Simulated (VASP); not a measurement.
A run of VASP 6.6.1:

Contents of INCAR:

```
ALGO = Normal
EDIFF = 1E-6
ENCUT = 520
GGA = PE
ISIF = 2
ISMEAR = 0
LASPH = True
LCHARG = True
LELF = True
LREAL = False
LVHAR = True
LWAVE = False
NBANDS = 41
NELM = 60
PREC = Accurate
SIGMA = 0.1
```

KPOINTS

```
k-points
0
Gamma
  2 3 3
```

POSCAR

```
Be5ZnSe6
1.0
   -0.0003215832     -0.0000551952      6.1134519640
    6.4379544616     -0.0003499714     -0.0000991923
   -3.2192810492      5.5749608741      0.0000443237
Be Zn Se
5 1 6
Direct
    0.0052465295      0.6599944625      0.9999734741
    0.0052704743      0.3401223585      0.3400121448
    0.0052084824      1.0001097691      0.6600503784
    0.5041913165      0.6665676629      0.3333605712
    0.5041886709      0.3333086589      0.6667129288
    0.5079188349     -0.0001097154     -0.0000769359
    0.3731468099      0.6421727452      1.0000499805
    0.3731163329      0.3577362208      0.3578195344
    0.3731649178      0.9999927096      0.6421765554
    0.9085405019      0.0000397451     -0.0000362953
    0.8750042094      0.6666969329      0.3333091462
    0.8750029196      0.3333684500      0.6666485172
```

Potentials or basis: VASP PAW PBE potentials, release 64 (Be, Zn, Se).

Run with:

```bash
$ cat potpaw_PBE.64/Be/POTCAR potpaw_PBE.64/Zn/POTCAR potpaw_PBE.64/Se/POTCAR > POTCAR
$ mpirun -np 1 vasp_std > vasp.out
```

Hardware: 1 thread of Intel(R) Xeon(R) Platinum 8488C (Sapphire Rapids) (shared host).

Q: How long does it take, and how much memory?

A: Run time: 100 s on 1 thread of Intel(R) Xeon(R) Platinum 8488C (Sapphire Rapids), on a shared host, peak memory 0.35 GiB. Counts: scf iterations 15, k points 10.
